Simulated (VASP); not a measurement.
Computed with MS2 meta-GGA, VASP's PBE PAW potentials (set 64) (plane waves; VASP).

The input files of a VASP run:

File KPOINTS:
```
Automatic mesh
0
Gamma
6 6 6
0 0 0
```

INCAR:
```
! general
SYSTEM   =  Na2S
PREC     =  Accurate
ENCUT    =  520   ! plane-wave cut-off (eV)
LREAL    =  F   ! projection in real space or not
LASPH    =  T   ! aspherical one-centre terms

! electronic loop
EDIFF    =  1E-7   ! SCF stop (eV)
NELM     =  100
ALGO     =  Normal   ! blocked Davidson
LMIXTAU  =  T

! smearing
ISMEAR   =  0
SIGMA    =  0.05   ! width (eV)

! functional
METAGGA  =  MS2

! ions
ISIF     =  2   ! forces and stress, cell fixed

! output
LWAVE    =  F
LCHARG   =  F
```

File POSCAR:
```
Na2S
3.237660
  0.0000000000   0.9999999161   0.9999999161
  0.9999999161   0.0000000000   0.9999999161
  0.9999999161   0.9999999161   0.0000000000
Na S
2 1
direct
  0.2500000000   0.2500000000   0.2500000000
  0.7500000000   0.7500000000   0.7500000000
  0.0000000000   0.0000000000   0.0000000000
```

POTCAR, in this order: Na_pv S (PBE.64 set). Program: vasp_std.

The resulting files:

OUTCAR:
```
 ion  position               nearest neighbor table
   1  0.250  0.250  0.250-
   2  0.750  0.750  0.750-
   3  0.000  0.000  0.000-
  LATTYP: Found a face centered cubic cell.
 ALAT       =     6.4753194566
 Subroutine PRICEL returns:
 Original cell was already a primitive cell.
 Subroutine GETGRP returns: Found 48 space group operations
The static configuration has the point symmetry O_h .
The dynamic configuration has the point symmetry O_h .
 Subroutine INISYM returns: Found 48 space group operations
 Subroutine IBZKPT returns following result:
 Found     16 irreducible k-points:

 Following reciprocal coordinates:
            Coordinates               Weight
  0.000000  0.000000  0.000000      1.000000
  0.166667  0.000000  0.000000      8.000000
  0.333333  0.000000  0.000000      8.000000
  0.500000  0.000000  0.000000      4.000000
  0.166667  0.166667  0.000000      6.000000
  0.333333  0.166667  0.000000     24.000000
  0.500000  0.166667  0.000000     24.000000
 -0.333333  0.166667  0.000000     24.000000
 -0.166667  0.166667  0.000000     12.000000
  0.333333  0.333333  0.000000      6.000000
  0.500000  0.333333  0.000000     24.000000
 -0.333333  0.333333  0.000000     12.000000
  0.500000  0.500000  0.000000      3.000000
  0.500000  0.333333  0.166667     24.000000
 -0.333333  0.333333  0.166667     24.000000
 -0.333333  0.500000  0.166667     12.000000
   k-points           NKPTS =     16   k-points in BZ     NKDIM =     16   number of bands    NBANDS=     14
   number of dos      NEDOS =    301   number of ions     NIONS =      3
   total plane-waves  NPLWV =  46656
   dimension x,y,z NGX =    36 NGY =   36 NGZ =   36
   dimension x,y,z NGXF=    72 NGYF=   72 NGZF=   72
   ions per type =               2   1
   PREC   = accura    normal or accurate (medium, high low for compatibility)
   ISTART =      0    job   : 0-new  1-cont  2-samecut
   ICHARG =      2    charge: 1-file 2-atom 10-const
   ISPIN  =      1    spin polarized calculation?
   LNONCOLLINEAR =      F non collinear calculations
   LSORBIT =      F    spin-orbit coupling
   INIWAV =      1    electr: 0-lowe 1-rand  2-diag
   ENCUT  =  520.0 eV  38.22 Ry    6.18 a.u.   8.51  8.51  8.51*2*pi/ulx,y,z
   NELM   =    100;   NELMIN=  2; NELMDL= -5     # of ELM steps
   EDIFF  = 0.1E-06   stopping-criterion for ELM
   LREAL  =      F    real-space projection
   NLSPLINE    = F    spline interpolate recip. space projectors
   LMAXMIX     =    2 max onsite mixed and CHGCAR
   VOSKOWN=      0    Vosko Wilk Nusair interpolation
   EDIFFG = 0.1E-05   stopping-criterion for IOM
   NSW    =      0    number of steps for IOM
   NBLOCK =      1;   KBLOCK =      1    inner block; outer block
   IBRION =     -1    ionic relax: 0-MD 1-quasi-New 2-CG
   NFREE  =      0    steps in history (QN), initial steepest desc. (CG)
   ISIF   =      2    stress and relaxation
   ISYM   =      2    0-nonsym 1-usesym 2-fastsym
   TEIN   =    0.0    initial temperature
   TEBEG  =    0.0;   TEEND  =   0.0 temperature during run
   SMASS  =  -3.00    Nose mass-parameter (am)
   PSTRESS=    0.0 pullay stress
   NELECT =      20.0000    total number of electrons
   EFERMI =   0.00;   METHOD = LEGACY
   ISMEAR =     0;   SIGMA  =   0.05  broadening in eV -4-tet -1-fermi 0-gaus
   IALGO  =     38    algorithm
   LDIAG  =      T    sub-space diagonalisation (order eigenvalues)
   IMIX   =      4    mixing-type and parameters
     AMIX     =   0.40;   BMIX     =  1.00
     AMIX_MAG =   1.60;   BMIX_MAG =  1.00
     AMIN     =   0.10
   METAGGA = MS2    functional components
   VOSKOWN =     0    Vosko Wilk Nusair interpolation
...
```

**OSZICAR**
```
       N       E                     dE             d eps       ncg     rms          rms(c)
DAV:   1     0.130587732500E+03    0.13059E+03   -0.10248E+04   448   0.142E+03
DAV:   2    -0.144880402392E+02   -0.14508E+03   -0.14250E+03   472   0.367E+02
DAV:   3    -0.263431835338E+02   -0.11855E+02   -0.11779E+02   574   0.101E+02
DAV:   4    -0.265544716281E+02   -0.21129E+00   -0.21113E+00   526   0.145E+01
DAV:   5    -0.265587631271E+02   -0.42915E-02   -0.42913E-02   600   0.214E+00    0.527E+00
DAV:   6    -0.217634229137E+02    0.47953E+01   -0.47818E+00   448   0.186E+01    0.232E+00
DAV:   7    -0.213639973045E+02    0.39943E+00   -0.14459E+00   448   0.125E+01    0.334E+00
DAV:   8    -0.212415211026E+02    0.12248E+00   -0.27984E-01   448   0.483E+00    0.207E+00
DAV:   9    -0.213020969538E+02   -0.60576E-01   -0.28255E-01   448   0.419E+00    0.152E+00
DAV:  10    -0.211784809172E+02    0.12362E+00   -0.27236E-01   448   0.602E+00    0.535E-01
DAV:  11    -0.211791423679E+02   -0.66145E-03   -0.55689E-03   574   0.702E-01    0.469E-01
DAV:  12    -0.211858813394E+02   -0.67390E-02   -0.27797E-03   456   0.457E-01    0.292E-01
DAV:  13    -0.212419103221E+02   -0.56029E-01   -0.57341E-02   448   0.290E+00    0.895E-02
DAV:  14    -0.212414479312E+02    0.46239E-03   -0.87006E-04   496   0.337E-01    0.915E-02
DAV:  15    -0.212415446115E+02   -0.96680E-04   -0.15120E-04   448   0.148E-01    0.496E-02
DAV:  16    -0.212415263199E+02    0.18292E-04   -0.33900E-04   534   0.168E-01    0.604E-02
DAV:  17    -0.212419391218E+02   -0.41280E-03   -0.85058E-04   448   0.367E-01    0.964E-02
DAV:  18    -0.212420114672E+02   -0.72345E-04   -0.91478E-05   448   0.102E-01    0.791E-02
DAV:  19    -0.212419929805E+02    0.18487E-04   -0.26124E-05   448   0.566E-02    0.282E-02
DAV:  20    -0.212420141301E+02   -0.21150E-04   -0.10484E-05   460   0.369E-02    0.919E-03
DAV:  21    -0.212420129683E+02    0.11618E-05   -0.10880E-06   592   0.142E-02    0.784E-03
DAV:  22    -0.212420151153E+02   -0.21469E-05   -0.75270E-07   454   0.953E-03    0.745E-03
DAV:  23    -0.212420135771E+02    0.15382E-05   -0.23334E-07   448   0.653E-03    0.663E-03
DAV:  24    -0.212420146583E+02   -0.10812E-05   -0.38937E-08   320   0.303E-03    0.634E-03
DAV:  25    -0.212420138872E+02    0.77113E-06   -0.24831E-08   236   0.214E-03    0.543E-03
DAV:  26    -0.212420141713E+02   -0.28407E-06   -0.31085E-08   224   0.129E-03    0.415E-03
DAV:  27    -0.212420137398E+02    0.43149E-06   -0.42663E-08   308   0.175E-03    0.248E-03
DAV:  28    -0.212420139208E+02   -0.18097E-06   -0.28098E-08   224   0.103E-03    0.125E-03
DAV:  29    -0.212420137068E+02    0.21401E-06   -0.21533E-08   224   0.116E-03    0.332E-04
DAV:  30    -0.212420137427E+02   -0.35897E-07   -0.49540E-09   224   0.798E-04
   1 F= -.21242014E+02 E0= -.21242014E+02  d E =-.316528E-19
```

**OUTCAR**
```
------------------------ aborting loop because EDIFF is reached ----------------------------------------
  FORCE on cell =-STRESS in cart. coord.  units (eV):
  Direction    XX          YY          ZZ          XY          YZ          ZX
  --------------------------------------------------------------------------------------
  Total       -0.0094418     -0.0094418     -0.0094418      0.0000000      0.0000000      0.0000000
  in kB       -0.2228645     -0.2228645     -0.2228645      0.0000000      0.0000000      0.0000000
  external PRESSURE =      -0.2228645 kB  Pullay stress =       0.0000000 kB
  volume of cell :       67.88
      direct lattice vectors                 reciprocal lattice vectors
     0.000000000  3.237659728  3.237659728    -0.154432535  0.154432535  0.154432535
     3.237659728  0.000000000  3.237659728     0.154432535 -0.154432535  0.154432535
     3.237659728  3.237659728  0.000000000     0.154432535  0.154432535 -0.154432535
 POSITION                                       TOTAL-FORCE (eV/Angst)
 -----------------------------------------------------------------------------------
      1.61883      1.61883      1.61883        -0.000000      0.000000     -0.000000
      4.85649      4.85649      4.85649         0.000000     -0.000000      0.000000
      0.00000      0.00000      0.00000         0.000000      0.000000     -0.000000
 -----------------------------------------------------------------------------------
    total drift:                                0.000000      0.000000      0.000000
  FREE ENERGIE OF THE ION-ELECTRON SYSTEM (eV)
  ---------------------------------------------------
  free  energy   TOTEN  =       -21.2420137427 eV

  energy  without entropy=      -21.2420137427  energy(sigma->0) =      -21.24201374
```
(Selected blocks of OUTCAR.)

The compound is Na2S in the antifluorite structure. It was relaxed first.
